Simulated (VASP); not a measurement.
```
Tm
1.0
    1.80540    -3.12704     0.00000
    1.80540     3.12704     0.00000
    0.00000     0.00000     5.66100
Tm
2
Direct
  0.33333   0.66667   0.25000
  0.66667   0.33333   0.75000
```

The base run (VASP): PBE GGA, plane waves, VASP's PBE PAW potentials (set 64). Run with 400 eV cut-off, 11×11×6 Γ-centred mesh, first-order Methfessel-Paxton smearing of 0.10 eV, potentials Tm_3.

The 4f electrons are frozen in the core of the lanthanide potential, so the 4f levels and their magnetism are missing.

One setting is varied; ΔE counts from the base run. The base run took about 20 core-seconds. Times come from single runs on busy shared machines, so they are rough: good to a factor of about 2.

Pressures at a finite cut-off, here 400 eV, hold a Pulay part, which wasn't tested here.

```csv
setting,cost over the base run,electronic steps,ΔE (meV/atom),pressure (GPa)
PREC = Normal,within a factor of 2,11,0.0,-2.20
PREC = Low,within a factor of 2,11,-0.5,-2.17
PREC = Single,within a factor of 2,11,0.0,-2.21
LASPH = .FALSE.,within a factor of 2,11,0.0,-2.20
base run,reference,11,0.0,-2.20
ADDGRID = .TRUE.,within a factor of 2,11,0.0,-2.20
LREAL = Auto,about 2 times (within the timing noise),11,[?],-2.20
```

Q: Fill in the missing entry.

A: 
- LREAL = Auto, ΔE (meV/atom): -0.2

Left out are runs that failed, have no time on record or changed the cell.

The crystal is the metal Tm in the hcp structure. The cell was not relaxed at this level.
